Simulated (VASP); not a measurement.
# SnGeSe2 (Amm2) in VASP: single point with PBE

Aim: the single point of SnGeSe2 with PBE.

All numbers are computed with VASP 6.6.1; they aren't measurements. Logs are shortened: lines on timing, memory, paths and dates and some standing lists are left out, and cuts for length are marked.

## 1. The cell of the first run

Symmetry: Amm2, No. 38, orthorhombic system. Conventional cell: a = 4.193 Å, b = 4.180 Å, c = 11.761 Å, α = 90.00°, β = 90.00°, γ = 90.00°. Within 3.6 Å of Sn (site symmetry mm2) lie 5 Se at 2.77 to 2.97 Å. Within 3.3 Å of Ge (site symmetry mm2) lie 5 Se at 2.51 to 2.96 Å. Se (site symmetry mm2) has 1 Ge at 2.51 Å and 4 Sn at 2.97 Å within 3.3 Å. Se (site symmetry mm2) has 1 Sn at 2.77 Å and 4 Ge at 2.96 Å within 3.6 Å.

## 2. Single point, PBE

Input file INCAR:

```
PREC = Accurate
ENCUT = 500
EDIFF = 1E-6
ISMEAR = 0
SIGMA = 0.02
LREAL = False
LASPH = True
NELM = 120
ALGO = Normal
ISIF = 2
LWAVE = False
LCHARG = True
GGA = PE
LELF = True
LVHAR = True
NBANDS = 28
GGA_COMPAT = False
```

Input file KPOINTS:

```
Automatic mesh
0
Gamma
  8 10 10
```

Input file POSCAR:

```
SnGeSe2
1.0
    4.1933482815      0.0000000000      0.0000000000
    0.0000000000      2.0901046936      5.8806829715
    0.0000000000     -2.0901046936      5.8806829715
Sn Ge Se
1 1 2
Direct
    0.5000000000      0.6274931486      0.6274931486
    0.0000000000      0.3614653045      0.3614653045
    0.0000000000      0.1484417577      0.1484417577
    0.5000000000      0.8625997892      0.8625997892
```

Potentials or basis: VASP PAW PBE potentials, release 64 (Sn_d, Ge_d, Se).

Started as:

```sh
$ cat potpaw_PBE.64/Sn_d/POTCAR potpaw_PBE.64/Ge_d/POTCAR potpaw_PBE.64/Se/POTCAR > POTCAR
$ mpirun -np 1 vasp_std > vasp.out
```

OUTCAR:

```text
PREC = Accurate
   ENCUT = 500
   EDIFF = 1E-6
   ISMEAR = 0
   LREAL = False
   LASPH = True
   NELM = 120
   ISIF = 2
   GGA = PE

 ion  position               nearest neighbor table
   1  0.500  0.627  0.627-   4 2.77   3 2.97   3 2.97   3 2.97   3 2.97
   2  0.000  0.361  0.361-   3 2.51
   3  0.000  0.148  0.148-   2 2.51   1 2.97   1 2.97   1 2.97   1 2.97
   4  0.500  0.863  0.863-   1 2.77

  LATTYP: Found a base centered orthorhombic cell.
 ALAT       =     4.1802093872
 B/A-ratio  =     2.8135829700
 C/A-ratio  =     1.0031431187

  Lattice vectors:

 A1 = (   0.0000000000,   2.0901046936,  -5.8806829715)
 A2 = (   0.0000000000,   2.0901046936,   5.8806829715)
 A3 = (   4.1933482815,   0.0000000000,   0.0000000000)

Analysis of symmetry for initial positions (statically):
=====================================================================
 Subroutine PRICEL returns:
 Original cell was already a primitive cell.

 Routine SETGRP: Setting up the symmetry group for a
 base centered orthorhombic supercell.

 Subroutine GETGRP returns: Found  4 space group operations
 (whereof  4 operations were pure point group operations)
 out of a pool of  8 trial point group operations.

The static configuration has the point symmetry C_2v.

Analysis of symmetry for dynamics (positions and initial velocities):
=====================================================================
 Subroutine PRICEL returns:
 Original cell was already a primitive cell.

 Routine SETGRP: Setting up the symmetry group for a
 base centered orthorhombic supercell.

 Subroutine GETGRP returns: Found  4 space group operations
 (whereof  4 operations were pure point group operations)
 out of a pool of  8 trial point group operations.

The dynamic configuration has the point symmetry C_2v.

 Subroutine INISYM returns: Found  4 space group operations
 (whereof  4 operations are pure point group operations),
 and found     1 'primitive' translations

----------------------------------------------------------------------------------------

                                     Primitive cell

  volume of cell :     103.0829

  direct lattice vectors                    reciprocal lattice vectors
     4.193348281  0.000000000  0.000000000     0.238472918  0.000000000  0.000000000
     0.000000000  2.090104694  5.880682971     0.000000000  0.239222466  0.085024138
     0.000000000 -2.090104694  5.880682971     0.000000000 -0.239222466  0.085024138

  length of vectors
     4.193348281  6.241071209  6.241071209     0.238472918  0.253882832  0.253882832

  position of ions in fractional coordinates (direct lattice)
     0.500000000  0.627493149  0.627493149
     0.000000000  0.361465305  0.361465305
     0.000000000  0.148441758  0.148441758
     0.500000000  0.862599789  0.862599789

  ion indices of the primitive-cell ions
   primitive index   ion index
                 1           1
                 2           2
                 3           3
                 4           4

----------------------------------------------------------------------------------------

 KPOINTS: Automatic mesh

Automatic generation of k-mesh.
 Grid dimensions read from file:
 generate k-points for:    8   10   10

 Generating k-lattice:

  Cartesian coordinates                     Fractional coordinates (reciprocal lattice)
     0.029809115  0.000000000  0.000000000     0.125000000  0.000000000  0.000000000
     0.000000000  0.023922247  0.008502414     0.000000000  0.100000000 -0.000000000
     0.000000000 -0.023922247  0.008502414     0.000000000 -0.000000000  0.100000000

  Length of vectors
     0.029809115  0.025388283  0.025388283

  Shift w.r.t. Gamma in fractional coordinates (k-lattice)
     0.000000000  0.000000000  0.000000000

 Subroutine IBZKPT returns following result:
 ===========================================

 Found    155 irreducible k-points:

 Following reciprocal coordinates:
            Coordinates               Weight
  0.000000  0.000000  0.000000      1.000000
  0.125000  0.000000  0.000000      2.000000
  0.250000  0.000000  0.000000      2.000000
  0.375000  0.000000  0.000000      2.000000
  0.500000  0.000000  0.000000      1.000000
  0.000000  0.100000 -0.000000      4.000000
[... 16 lines left out ...]
  0.250000  0.400000 -0.000000      8.000000
  0.375000  0.400000 -0.000000      8.000000
 [... further k-points ...]
   k-points           NKPTS =    155   k-points in BZ     NKDIM =    155   number of bands    NBANDS=     28
   number of dos      NEDOS =    301   number of ions     NIONS =      4
   total plane-waves  NPLWV =  73728
   dimension x,y,z NGX =    32 NGY =   48 NGZ =   48
   dimension x,y,z NGXF=    64 NGYF=   96 NGZF=   96
   ions per type =               1   1   2
   NGX,Y,Z   is equivalent  to a cutoff of  12.69, 12.79, 12.79 a.u.
   NGXF,Y,Z  is equivalent  to a cutoff of  25.37, 25.57, 25.57 a.u.
 SYSTEM =  unknown system
   PREC   = accura    normal or accurate (medium, high low for compatibility)
   ISTART =      0    job   : 0-new  1-cont  2-samecut
   ICHARG =      2    charge: 1-file 2-atom 10-const
   ISPIN  =      1    spin polarized calculation?
   LNONCOLLINEAR =      F non collinear calculations
   LSORBIT =      F    spin-orbit coupling
   LASPH  =      T    aspherical Exc in radial PAW
   ENCUT  =  500.0 eV  36.75 Ry    6.06 a.u.   7.65 11.38 11.38*2*pi/ulx,y,z
   NELM   =    120;   NELMIN=  2; NELMDL= -5     # of ELM steps
   EDIFF  = 0.1E-05   stopping-criterion for ELM
   LREAL  =      F    real-space projection
   EDIFFG = 0.1E-04   stopping-criterion for IOM
   NSW    =      0    number of steps for IOM
   IBRION =     -1    ionic relax: 0-MD 1-quasi-New 2-CG
   NFREE  =      0    steps in history (QN), initial steepest desc. (CG)
   ISIF   =      2    stress and relaxation
   ISYM   =      2    0-nonsym 1-usesym 2-fastsym
   POTIM  = 0.5000    time-step for ionic-motion
   TEBEG  =    0.0;   TEEND  =   0.0 temperature during run
   PSTRESS=    0.0 pullay stress
   NELECT =      40.0000    total number of electrons
   NUPDOWN=      -1.0000    fix difference up-down
   EMIN   =  10.00;   EMAX   =-10.00  energy-range for DOS
   EFERMI =   0.00;   METHOD = LEGACY
   ISMEAR =     0;   SIGMA  =   0.02  broadening in eV -4-tet -1-fermi 0-gaus
   EFERMI_NEDOS =   21; number of points for ismear=-14 and -15
   IALGO  =     38    algorithm
   IMIX   =      4    mixing-type and parameters
     AMIX     =   0.40;   BMIX     =  1.00
     AMIX_MAG =   1.60;   BMIX_MAG =  1.00
  volume/ion in A,a.u.               =      25.77       173.91
  Fermi-wavevector in a.u.,A,eV,Ry     =   1.194078  2.256480 19.399479  1.425822
  Thomas-Fermi vector in A             =   2.330077
   LORBIT       =      0    0 simple, 1 ext, 2 COOP (PROOUT), +10 PAW based schemes
   GGA     = PE    functional components
   LHFCALC =     F    Hartree Fock is set to
   AEXX    =    0.0000 exact exchange contribution
   IVDW    =     0    specifies the selected vdW correction
   LEPSILON=     F    determine dielectric tensor
   LRPA    =     F    only Hartree local field effects (RPA)
 non-spin polarized calculation
 Gauss-broadening in eV      SIGMA  =   0.02
  energy-cutoff  :      500.00
  volume of cell :      103.08
 maximum number of plane-waves:      2640
 NGX is ok and might be reduce to    32
   NGX = 15   NGY = 23   NGZ = 23

 number of electron      39.9999999 magnetization

 Free energy of the ion-electron system (eV)
  ---------------------------------------------------
  ext. energy  EPLUGINS =         0.00000000
  ---------------------------------------------------
  free energy    TOTEN  =       -16.53901758 eV

  energy without entropy =      -16.53901758  energy(sigma->0) =      -16.53901758

 E-fermi :   4.8012     XC(G=0):  -9.6454

 val. band max:        4.6212502325   @ k =   0.0000  -0.2000   0.2000
 cond. band min:       5.0301557550   @ k =   0.0000   0.5000   0.5000
 fundamental gap:      0.4089055225
 Fermi energy:         4.8012023442

 k-point     1 :       0.0000    0.0000    0.0000
  band No.  band energies     occupation
      1     -20.1366      2.00000
      2     -20.1347      2.00000
      3     -20.0948      2.00000
      4     -20.0924      2.00000
      5     -20.0922      2.00000
      6     -16.7938      2.00000
[... 20 lines left out ...]
     27       9.8584      0.00000
     28      11.1323      0.00000

 k-point     2 :       0.1250    0.0000    0.0000
  band No.  band energies     occupation
      1     -20.1363      2.00000
      2     -20.1349      2.00000
      3     -20.0946      2.00000
      4     -20.0925      2.00000
      5     -20.0922      2.00000
      6     -16.7921      2.00000
[... 20 lines left out ...]
     27       9.6327      0.00000
     28      11.3808      0.00000

 k-point     3 :       0.2500    0.0000    0.0000
  band No.  band energies     occupation
      1     -20.1356      2.00000
      2     -20.1354      2.00000
      3     -20.0942      2.00000
      4     -20.0928      2.00000
      5     -20.0922      2.00000
      6     -16.7889      2.00000
[... 20 lines left out ...]
     27      10.1968      0.00000
     28      11.9692      0.00000

 k-point     4 :       0.3750    0.0000    0.0000
  band No.  band energies     occupation
      1     -20.1359      2.00000
      2     -20.1349      2.00000
      3     -20.0937      2.00000
      4     -20.0930      2.00000
      5     -20.0922      2.00000
      6     -16.7922      2.00000
[... 578 lines left out ...]
     27      11.5806      0.00000
     28      12.7685      0.00000

 k-point    23 :       0.2500    0.4000   -0.0000
  band No.  band energies     occupation
      1     -20.1371      2.00000
      2     -20.1336      2.00000
      3     -20.0931      2.00000
      4     -20.0929      2.00000
      5     -20.0927      2.00000
      6     -16.8019      2.00000
[... 20 lines left out ...]
     27      11.1682      0.00000
     28      12.0084      0.00000

 k-point    24 :       0.3750    0.4000   -0.0000
  band No.  band energies     occupation
      1     -20.1378      2.00000
      2     -20.1329      2.00000
      3     -20.0930      2.00000
      4     -20.0929      2.00000
      5     -20.0928      2.00000
      6     -16.8082      2.00000
[... 20 lines left out ...]
     27      11.1676      0.00000
     28      11.5759      0.00000

 [... further k-points ...]

------------------------ aborting loop because EDIFF is reached ----------------------------------------

  FORCE on cell =-STRESS in cart. coord.  units (eV):
  Direction    XX          YY          ZZ          XY          YZ          ZX
  --------------------------------------------------------------------------------------
  -------------------------------------------------------------------------------------
  Total       -0.0024644     -0.0090807      0.0381121      0.0000000      0.0000000      0.0000000
  in kB       -0.0383026     -0.1411382      0.5923613      0.0000000      0.0000000      0.0000000
  external PRESSURE =       0.1376401 kB  Pullay stress =       0.0000000 kB

 VOLUME and BASIS-vectors are now :
 -----------------------------------------------------------------------------
  energy-cutoff  :      500.00
  volume of cell :      103.08
      direct lattice vectors                 reciprocal lattice vectors
     4.193348281  0.000000000  0.000000000     0.238472918  0.000000000  0.000000000
     0.000000000  2.090104694  5.880682971     0.000000000  0.239222466  0.085024138
     0.000000000 -2.090104694  5.880682971     0.000000000 -0.239222466  0.085024138

 POSITION                                       TOTAL-FORCE (eV/Angst)
 -----------------------------------------------------------------------------------
      2.09667      0.00000      7.38018         0.000000      0.000000     -0.008307
      0.00000      0.00000      4.25133         0.000000      0.000000      0.015428
      0.00000      0.00000      1.74588         0.000000      0.000000     -0.018330
      2.09667      0.00000     10.14535         0.000000      0.000000      0.011209
 -----------------------------------------------------------------------------------
    total drift:                                0.000000      0.000000      0.000085

  FREE ENERGIE OF THE ION-ELECTRON SYSTEM (eV)
  ---------------------------------------------------
  free  energy   TOTEN  =       -16.5390175845 eV

  energy  without entropy=      -16.5390175845  energy(sigma->0) =      -16.53901758
```

Wall time 13 min (1 thread of Intel Xeon 8259CL, shared host); peak memory 0.54 GiB.

Results:

- Free energy: -16.5390 eV
- Pressure: 0.0 GPa
- Largest force: 0.018 eV/Å
- Band gap on the k mesh: 0.41 eV (least direct gap 0.65 eV)

Forces on the atoms (eV/Å):
```
Sn   0.000  0.000 -0.008
Ge   0.000  0.000  0.015
Se   0.000  0.000 -0.018
Se   0.000  0.000  0.011
```

Levels at points of the mesh, in eV from the valence-band top:
```
           k point  band 16  band 17  band 18  band 19  band 20  band 21  band 22  band 23  band 24  band 25
(0.00, 0.00, 0.00)    -3.53    -3.18    -2.15    -1.64    -0.65     3.64     3.95     4.20     4.25     4.60
(0.50, 0.00, 0.00)    -3.25    -1.92    -1.42    -0.42    -0.31     0.83     1.08     1.22     1.65     4.75
(0.00, 0.50, 0.00)    -2.45    -2.01    -1.44    -0.59    -0.56     1.18     1.23     1.34     2.03     2.87
(0.50, 0.50, 0.00)    -5.11    -3.76    -3.73    -2.09    -1.56     2.65     2.67     4.88     5.02     6.12
(0.00, 0.50, 0.50)    -3.20    -2.44    -2.17    -1.64    -0.63     0.41     3.64     3.74     3.96     4.36
(0.50, 0.50, 0.50)    -2.03    -1.58    -1.42    -0.89    -0.78     0.95     1.64     1.80     2.19     2.28
```

Caveat: spin-orbit coupling is left out, which moves the levels of the heavy elements.
